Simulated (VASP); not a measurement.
# A VASP study of BiB2N (PBEsol + D3): structure first, properties next

Wanted: the relaxed cell of BiB2N and its properties. The steps: rough relaxation of the start cell, full relaxation (PBEsol + D3), second relaxation, single point with fields (PBEsol + D3), band structure (PBEsol + D3), density of states (PBEsol + D3), bands along the symmetry lines (PBEsol + D3 + SOC), bands along the symmetry lines (TB-mBJ), vibrations at Γ (PBEsol + D3) and total and projected DOS (PBEsol + D3) with a changed input. The cell is invented: it takes the structure of COD entry 9008835, BP (space group 216 there), with some of its atoms replaced by other elements, volume scaled by an estimate. It may not be a known or stable phase.

Calculated with VASP 6.6.1; PBEsol with D3; plane waves and PAW (Bi_d, N, B), in the first sound run; inputs show where later runs differ.

Most raw output is cut from this account.

## Step 1: The structure

Before any relaxation, the start is as follows. Symmetry: P-4m2, No. 115, tetragonal system. The conventional cell has a = 3.101 Å, b = 3.101 Å, c = 4.385 Å, α = 90.00°, β = 90.00°, γ = 90.00°. Nearest to Bi lie 4 B at 1.90 Å. Nearest to N lie 4 B at 1.90 Å. Nearest to B lie 2 N at 1.90 Å and 2 Bi at 1.90 Å. It derives from BP. It takes the structure of COD entry 9008835, BP (space group 216 there), with some of its atoms replaced by other elements, volume scaled by an estimate. Farther neighbours and most contacts between anions are not listed.

Structure file:

```xyz
4
Lattice="3.1009 0.0000 0.0000 0.0000 3.1009 0.0000 0.0000 0.0000 4.3854" Properties=species:S:1:pos:R:3 pbc="T T T"
Bi    1.5505    1.5505    0.0000
N     0.0000    0.0000    2.1927
B     0.0000    1.5505    1.0963
B     1.5505    0.0000    3.2890
```

## Step 2: Rough relaxation of the start cell

The start is only an estimate, so a cheap relaxation brings it near a minimum before any careful run. PBEsol restores the gradient expansion of exchange and is tuned for the cells of solids. A dispersion term adds the long-range attraction that semilocal functionals lack. D3 makes the C6 coefficients depend on coordination; zero damping switches the term off at short range.

Input file INCAR:

```
SYSTEM = BiB2N
PREC = Normal
ENCUT = 520
EDIFF = 1E-05
NELM = 60
ISMEAR = -1
SIGMA = 0.05
LREAL = .FALSE.
ALGO = Fast
GGA = PS
IVDW = 11
NBANDS = 19
LORBIT = 11
LWAVE = .FALSE.
LCHARG = .FALSE.
KPAR = 2
IBRION = 2
NSW = 40
ISIF = 3
EDIFFG = -0.04
```

Input file POSCAR:

```
BiB2N
1.0
    3.1009210000      0.0000000000      0.0000000000
    0.0000000000      3.1009210000      0.0000000000
    0.0000000000      0.0000000000      4.3853640000
Bi N B
1 1 2
Direct
    0.5000000000      0.5000000000      0.0000000000
    0.0000000000      0.0000000000      0.5000000000
    0.0000000000      0.5000000000      0.2500000000
    0.5000000000      0.0000000000      0.7500000000
```

Input file KPOINTS:

```
Automatic mesh
0
Gamma
5 5 4
0 0 0
```

Potentials, in the order of the species: Bi_d, N and B (PBE family, release 64).

The run is started by

```bash
$ mpirun -np 2 vasp_std
```

Elapsed: 25 s, on 2 MPI ranks of Intel Xeon 6975P-C (Granite Rapids), shared host; peak memory 0.29 GiB; 49 s of CPU time.

The k-mesh is coarse for a metal. This relaxation is a rough one on cheap settings, only to bring the start near its minimum. The PAW data sets were made with PBE, which is usual practice but a small mismatch for other functionals. After so large a change of volume the plane waves of the start cell no longer fit, so the final stress carries a basis-set error. The run keeps the 8 symmetry operations of its start, so it cannot find a distortion of lower symmetry.

The steps of the relaxation:

```csv
step,energy less that of the first step (eV),largest force (eV/Å),pressure (GPa),volume (Å³)
1,0.0000,12.1821,69.31,42.17
2,-1.2936,0.7462,-26.09,76.49
3,-4.6466,0.5477,-14.85,55.60
4,-4.7321,1.0506,-11.80,54.16
5,-4.7571,1.6648,-7.79,52.66
6,-4.7582,1.5667,-8.27,52.88
7,-5.1340,0.8298,-2.10,49.17
8,-5.2278,0.5090,2.59,46.97
9,-5.0967,0.0739,19.27,42.72
10,-5.2446,0.5308,5.31,46.10
11,-5.2445,0.3768,7.94,45.30
12,-5.4632,0.2416,4.08,46.62
13,-5.5827,1.2591,-2.55,49.97
14,-5.6897,0.7978,-2.99,48.80
15,-5.7546,1.0108,4.31,47.61
16,-5.7693,0.8895,1.45,48.01
17,-5.8409,0.2556,-2.05,48.95
18,-5.8437,0.1048,-2.65,49.16
19,-5.8464,0.1387,2.70,47.44
20,-5.8550,0.0088,0.12,48.21
```

```csv
cell as run,before,after,change
a (Å),3.101,2.904,-6.3 %
b (Å),3.101,2.904,-6.3 %
c (Å),4.385,5.715,+30.3 %
volume (Å³/atom),10.54,12.05,+14.3 %
```

The atoms that moved most (Å, as changes of fractional coordinates times the final cell):

```csv
atom,dx,dy,dz,length
B3,0.000,0.000,0.764,0.764
B4,0.000,0.000,-0.764,0.764
```

Final coordinates:

```xyz
4
Lattice="2.9042 0.0000 0.0000 0.0000 2.9042 0.0000 0.0000 0.0000 5.7152" Properties=species:S:1:pos:R:3 pbc="T T T"
Bi    1.4521    1.4521    0.0000
N     0.0000    0.0000    2.8576
B     0.0000    1.4521    2.1924
B     1.4521    0.0000    3.5228
```

This step gave:

```
electrons                              : 26
bands                                  : 19
irreducible k-points                   : 18
symmetry operations                    : 8
free energy (TOTEN)                    : -24.22 eV
energy at zero smearing                : -24.21 eV
Fermi energy                           : 9.309 eV
pressure                               : 0.1174 GPa
metallic, judged on the points sampled : yes
SCF cycles over all ionic steps        : 182
```

It ends with a largest force of 0.009 eV/Å and a pressure of 0.12 GPa.

## Step 3: Full relaxation (PBEsol + D3)

Properties are meant for the cell that this level of theory prefers, so cell and atoms are relaxed first (ISIF = 3) until forces and stress are small; EDIFFG sets the threshold.

Input file INCAR:

```
SYSTEM = BiB2N
PREC = Accurate
ENCUT = 520
EDIFF = 1E-06
NELM = 100
ISMEAR = -1
SIGMA = 0.05
LREAL = .FALSE.
ALGO = Normal
GGA = PS
IVDW = 11
NBANDS = 19
LORBIT = 11
LWAVE = .FALSE.
LCHARG = .FALSE.
KPAR = 2
IBRION = 2
NSW = 60
ISIF = 3
EDIFFG = -0.01
```

Input file POSCAR:

```
BiB2N
1.0
    2.9042471922      0.0000000000      0.0000000000
    0.0000000000      2.9042471922      0.0000000000
    0.0000000000      0.0000000000      5.7152447034
Bi N B
1 1 2
Direct
    0.5000000000      0.5000000000      0.0000000000
    0.0000000000      0.0000000000      0.5000000000
    0.0000000000      0.5000000000      0.3836118100
    0.5000000000      0.0000000000      0.6163881900
```

Input file KPOINTS:

```
Automatic mesh
0
Gamma
8 8 4
0 0 0
```

The run is started by

```bash
$ mpirun -np 2 vasp_std
```

Run time: 44 s. Hardware: 2 MPI ranks; peak memory 0.4 GiB.

Relaxation path:

```csv
step,energy less that of the first step (eV),largest force (eV/Å),pressure (GPa),volume (Å³)
1,0.0000,0.0377,4.60,48.21
2,-0.2283,0.2026,-1.52,50.59
3,-0.2757,0.1323,-5.17,52.00
4,-0.3333,0.2099,2.97,49.75
5,-0.3474,0.1608,0.22,50.41
6,-0.3474,0.1627,0.32,50.38
7,-0.3488,0.0014,-0.17,50.48
8,-0.3488,0.0173,-0.14,50.47
9,-0.3489,0.0031,0.01,50.39
```

```csv
"conventional cell, symmetrised",before,after,change
a (Å),2.904,2.807,-3.4 %
b (Å),2.904,2.807,-3.4 %
c (Å),5.715,6.396,+11.9 %
volume (Å³/atom),12.05,12.60,+4.5 %
```

The atoms that moved most (Å, as changes of fractional coordinates times the final cell):

```csv
atom,dx,dy,dz,length
B3,0.000,0.000,-0.018,0.018
B4,0.000,0.000,0.018,0.018
```

The relaxed structure:

```cif
data_structure
_symmetry_space_group_name_H-M 'P 1'
_symmetry_Int_Tables_number 1
_cell_length_a 2.8069
_cell_length_b 2.8069
_cell_length_c 6.3958
_cell_angle_alpha 90.000
_cell_angle_beta 90.000
_cell_angle_gamma 90.000
_cell_volume 50.39
loop_
_atom_site_label
_atom_site_type_symbol
_atom_site_fract_x
_atom_site_fract_y
_atom_site_fract_z
_atom_site_occupancy
Bi1 Bi 0.50000 0.50000 0.00000 1
N2 N 0.00000 0.00000 0.50000 1
B3 B 0.00000 0.50000 0.38078 1
B4 B 0.50000 0.00000 0.61922 1
```

Numbers from this step:

```
irreducible k-points            : 45
free energy (TOTEN)             : -24.70 eV
energy at zero smearing         : -24.70 eV
Fermi energy                    : 8.361 eV
pressure                        : 0.005655 GPa
SCF cycles over all ionic steps : 66
```

It ends with a largest force of 0.003 eV/Å and a pressure of 0.01 GPa.

## Step 4: Second relaxation

The basis stayed that of the start cell while the cell moved. A rerun from the cell reached resets it; the error of the finite cutoff stays.

INCAR is that of step 3.

Input file POSCAR:

```
BiB2N
1.0
    2.8069196806      0.0000000000      0.0000000000
    0.0000000000      2.8069196806      0.0000000000
    0.0000000000      0.0000000000      6.3957839012
Bi N B
1 1 2
Direct
    0.5000000000      0.5000000000      0.0000000000
    0.0000000000      0.0000000000      0.5000000000
    0.0000000000      0.5000000000      0.3807781511
    0.5000000000      0.0000000000      0.6192218489
```

KPOINTS is that of step 3.

The run is started by

```bash
$ mpirun -np 2 vasp_std
```

The job ended after 13 s (2 MPI ranks; peak memory 0.4 GiB; 25 s of CPU time).

Little changed from the start: no atom moved by 0.005 Å and no cell edge by 0.1 %.

This step gave:

```
free energy (TOTEN)             : -24.71 eV
Fermi energy                    : 8.344 eV
pressure                        : -0.05053 GPa
SCF cycles over all ionic steps : 22
```

It ends with a largest force of 0.005 eV/Å and a pressure of -0.05 GPa. The volume moved by only 0.12 %, so the volume is settled.

## Step 5: Single point with fields (PBEsol + D3)

The relaxed cell gets a fresh self-consistent run, on a basis set for its own volume, to fix the density and to check the remaining stress.

INCAR, as its differences from that of step 4:

```diff
@@ -14,7 +14,5 @@
 LWAVE = .FALSE.
-LCHARG = .FALSE.
-KPAR = 2
-IBRION = 2
-NSW = 60
-ISIF = 3
-EDIFFG = -0.01
+LCHARG = .TRUE.
+ISIF = 2
+LELF = .TRUE.
+LVHAR = .TRUE.
```

Input file POSCAR:

```
BiB2N
1.0
    2.8077243601      0.0000000000      0.0000000000
    0.0000000000      2.8077243601      0.0000000000
    0.0000000000      0.0000000000      6.4000326900
Bi N B
1 1 2
Direct
    0.5000000000      0.5000000000      0.0000000000
    0.0000000000      0.0000000000      0.5000000000
    0.0000000000      0.5000000000      0.3807727546
    0.5000000000      0.0000000000      0.6192272454
```

KPOINTS is that of step 4.

The run is started by

```bash
$ mpirun -np 2 vasp_std
```

The job ended after 8 s (2 MPI ranks; peak memory 0.33 GiB; 15 s of CPU time).

Numbers from this step:

| Property | Result |
| --- | --- |
| SCF cycles | 13 |
| bands | 20 |
| pressure | -0.02141 GPa |

Valence electrons inside each PAW sphere by angular momentum. Sphere charges, by row:

```csv
atom,s (e),p (e),d (e),tot (e)
Bi1,1.549,1.486,10,13.04
N2,1.215,2.594,0,3.808
B3,0.67,1.005,0,1.676
B4,0.67,1.005,0,1.676
```

ELF in the ac plane at fractional y = 0.000, with atoms of N and B within 0.2 Å of it. It is the smooth field of the valence electrons, not physical close to the nuclei.

Ten even steps from '_' (0.02) to '@' (0.90), each cell a mean:
```
......::----------------::....
__....::::------------::::....
____....::::::----::::::....__
______..::::--------::::..____
______::--==++****++==--::____
____..--++##%%@@@@%%##++--..__
....::==**##%%%%%%%%##**==::..
----==++++++========++++++==--
##########++..____..++########
%%%%@@@@@@##::____::##@@@@@@%%
++**@@@@@@@@++::::++@@@@@@@@**
__--##@@@@%%++----++%%@@@@##--
--==##%%##++--....--++##%%##==
%%%%%%##++--..____..--++##%%%%
####**==::..________..::==**##
====--::..____________..::--==
....________________________..
______________________________
______________________________
________................______
______....::::----::::....____
____..::::----====----::::..__
......::--============--::....
....::::--============--::::..
```
Columns run along a (2.8 Å), rows up along c (6.4 Å). Atoms in or near the plane, at fractional coordinates: N at (0.00, 0.50), B at (0.50, 0.62).

Electrostatic potential energy in the ac plane at fractional y = 0.000, with atoms of N and B within 0.2 Å of it. With pseudopotentials it is smooth inside the atoms' cores, unlike the true potential.

Ten even steps from '_' (-46 eV) to '@' (3 eV), each cell a mean:
```
@@@@@@@@@@%%%%%%%%%%%%@@@@@@@@
@@@@@@@@@@@@%%%%%%%%@@@@@@@@@@
@@@@@@@@@@@@@@@@@@@@@@@@@@@@@@
@@@@@@@@@@@@@@@@@@@@@@@@@@@@@@
@@@@@@@@@@@@@@@@@@@@@@@@@@@@@@
@@@@@@@@@@@@%%%%%%%%@@@@@@@@@@
@@@@@@@@%%##++====++##%%@@@@@@
@@@@@@%%##----====----##%%@@@@
%%%%%%%%++::++@@@@++::++%%%%%%
--==**##++::==####==::++##**==
______++##==--------==##++____
::____--######****######--____
______==%%%%%%%%%%%%%%%%==____
..::++%%%%@@@@@@@@@@@@%%%%++::
##%%%%@@@@@@@@@@@@@@@@@@@@%%%%
@@@@@@@@@@@@@@@@@@@@@@@@@@@@@@
@@@@@@@@@@@@@@@@@@@@@@@@@@@@@@
@@@@@@@@@@@@@@@@@@@@@@@@@@@@@@
@@@@@@@@@@@@@@@@@@@@@@@@@@@@@@
@@@@@@@@@@@@@@@@@@@@@@@@@@@@@@
@@@@@@@@@@@@@@@@@@@@@@@@@@@@@@
@@@@@@@@@@@@%%%%%%%%@@@@@@@@@@
@@@@@@@@@@%%%%%%%%%%%%@@@@@@@@
@@@@@@@@%%%%%%%%%%%%%%%%@@@@@@
```
Columns run along a (2.8 Å; values clipped at the 3rd and 97th percentile), rows up along c (6.4 Å). Atoms in or near the plane, at fractional coordinates: N at (0.00, 0.50), B at (0.50, 0.62).

Valence density in the ac plane at fractional y = 0.000, with atoms of N and B within 0.2 Å of it. It is the smooth field of the valence electrons, not physical close to the nuclei.

Ten even steps from '_' (0.0 e/Å³) to '@' (3.7 e/Å³), each cell a mean:
```
______________________________
______________________________
______________________________
______________________________
______________________________
______________________________
__________............________
________................______
..............____............
====----::::..____..::::----==
@@%%**==--::........::--==**%%
@@@@%%++::....____....::++%%@@
@@@@**==::..________..::==**@@
**++--::..____________..::--++
::::..____________________..::
______________________________
______________________________
______________________________
______________________________
______________________________
______________________________
______________________________
______________________________
______________________________
```
Columns run along a (2.8 Å), rows up along c (6.4 Å). Atoms in or near the plane, at fractional coordinates: N at (0.00, 0.50), B at (0.50, 0.62).

In this run the pressure is -0.02 GPa, small enough to go on; single stress components reach 0.07 GPa.

## Step 6: Band structure (PBEsol + D3)

The mesh alone shows little of the dispersion and can miss band extrema, so KPOINTS_OPT adds a path through the symmetry points after the self-consistent cycle.

Input file INCAR:

```
SYSTEM = BiB2N
PREC = Accurate
ENCUT = 520
EDIFF = 1E-06
NELM = 100
ISMEAR = -1
SIGMA = 0.05
LREAL = .FALSE.
ALGO = Normal
GGA = PS
IVDW = 11
NBANDS = 27
LORBIT = 11
LWAVE = .FALSE.
LCHARG = .FALSE.
KPAR = 2
```

POSCAR is that of step 5.

KPOINTS is that of step 5.

Input file KPOINTS_OPT:

```
Line mode
16
Line-mode
Reciprocal
  0.00000000   0.00000000   0.00000000 GAMMA
  0.00000000   0.50000000   0.00000000 X

  0.00000000   0.50000000   0.00000000 X
  0.50000000   0.50000000   0.00000000 M

  0.50000000   0.50000000   0.00000000 M
  0.00000000   0.00000000   0.00000000 GAMMA

  0.00000000   0.00000000   0.00000000 GAMMA
  0.00000000   0.00000000   0.50000000 Z

  0.00000000   0.00000000   0.50000000 Z
  0.00000000   0.50000000   0.50000000 R

  0.00000000   0.50000000   0.50000000 R
  0.50000000   0.50000000   0.50000000 A

  0.50000000   0.50000000   0.50000000 A
  0.00000000   0.00000000   0.50000000 Z

  0.00000000   0.50000000   0.00000000 X
  0.00000000   0.50000000   0.50000000 R

  0.50000000   0.50000000   0.00000000 M
  0.50000000   0.50000000   0.50000000 A
```

The run is started by

```bash
$ mpirun -np 2 vasp_std
```

The job ended after 27 s (2 MPI ranks; peak memory 0.47 GiB).

Spin-orbit coupling is off here; it can split and shift levels that hold much weight on Bi by tenths of an eV or more.

Numbers from this step:

```
bands    : 27
pressure : -0.01817 GPa
```

The electronic bands at the labelled points (eV, zero at the Fermi level; # counts the bands kept in this run):

```csv
point,#3,#4,#5,#6,#7,#8,#9,#10
Γ,-7.00,-3.55,-2.21,1.90,3.85,4.43,4.43,5.17
0.53 of the way,-6.60,-3.62,-1.94,-0.89,1.70,3.86,4.25,5.18
X,-6.84,-6.23,-4.51,0.66,1.14,3.85,4.02,4.12
0.53 of the way,-7.44,-5.52,-3.27,-1.67,0.55,1.45,3.45,5.19
M,-7.10,-3.99,-3.99,-3.43,-0.67,0.36,0.36,2.80
0.47 of the way,-8.20,-3.24,-0.83,-0.67,-0.61,1.22,3.42,5.04
Γ,-7.00,-3.55,-2.21,1.90,3.85,4.43,4.43,5.17
0.53 of the way,-7.00,-5.41,-0.38,1.75,3.86,4.17,4.17,4.91
Z,-7.00,-6.65,0.97,1.24,3.88,4.01,4.01,4.64
0.47 of the way,-6.68,-5.47,-1.08,0.43,2.25,3.45,4.17,5.17
R,-6.23,-5.93,-3.13,-1.08,-0.44,3.88,4.41,4.62
0.53 of the way,-7.68,-5.07,-2.87,-1.16,0.12,1.10,2.23,4.86
A,-6.96,-4.36,-4.15,-4.15,0.81,0.81,2.00,3.42
0.47 of the way,-7.59,-4.03,-1.16,-0.47,0.30,0.79,3.86,4.45
Z,-7.00,-6.65,0.97,1.24,3.88,4.01,4.01,4.64
jump to X,-6.84,-6.23,-4.51,0.66,1.14,3.85,4.02,4.12
0.53 of the way,-6.29,-6.23,-3.90,-0.02,0.03,3.86,4.33,4.43
R,-6.23,-5.93,-3.13,-1.08,-0.44,3.88,4.41,4.62
jump to M,-7.10,-3.99,-3.99,-3.43,-0.67,0.36,0.36,2.80
0.47 of the way,-7.06,-4.06,-4.06,-3.91,0.29,0.56,0.56,3.02
A,-6.96,-4.36,-4.15,-4.15,0.81,0.81,2.00,3.42
```

Of the projections kept (Bi, N, B), the largest for each band there, as a share of the weight inside these atoms' spheres; weight between the spheres isn't counted:

```csv
point,#3,#4,#5,#6,#7,#8,#9,#10
Γ,N 0.66,N 0.44,B 0.58,B 0.64,B 0.92,B 0.91,B 0.91,B 0.46
X,Bi 0.86,N 0.69,B 0.56,B 0.62,B 0.62,B 0.98,Bi 0.59,B 0.59
M,N 0.65,Bi 0.87,Bi 0.87,B 0.73,B 0.53,B 0.73,B 0.73,Bi 0.84
Γ,N 0.66,N 0.44,B 0.58,B 0.64,B 0.92,B 0.91,B 0.91,B 0.46
Z,N 0.66,Bi 0.54,N 0.51,B 0.45,B 0.86,B 0.79,B 0.79,B 0.63
R,N 0.69,Bi 0.60,Bi 0.49,B 0.74,B 0.67,B 0.98,B 0.75,Bi 0.37
```

There is no gap at this level.

(Continued in part 2 of 2.)

[Lines on the potential files, build, host, timing and source positions are cut from VASP's logs without a mark.]

[Logs are printed without paths, hosts, clocks, repeated set-up lines and the standing remarks that a program may print on its own settings, such as how far it seeks lower states.]

[Hosts, paths, dates, database ids (printed as entryN), source tags and the programs' standing remarks are cut or masked in the printed files.]

[A measured line is paired with the nearest computed mode of its activity, which favours agreement.]

[In band tables of VASP the shares of atoms and orbitals are scaled to a sum of 1 inside the atoms' spheres.]
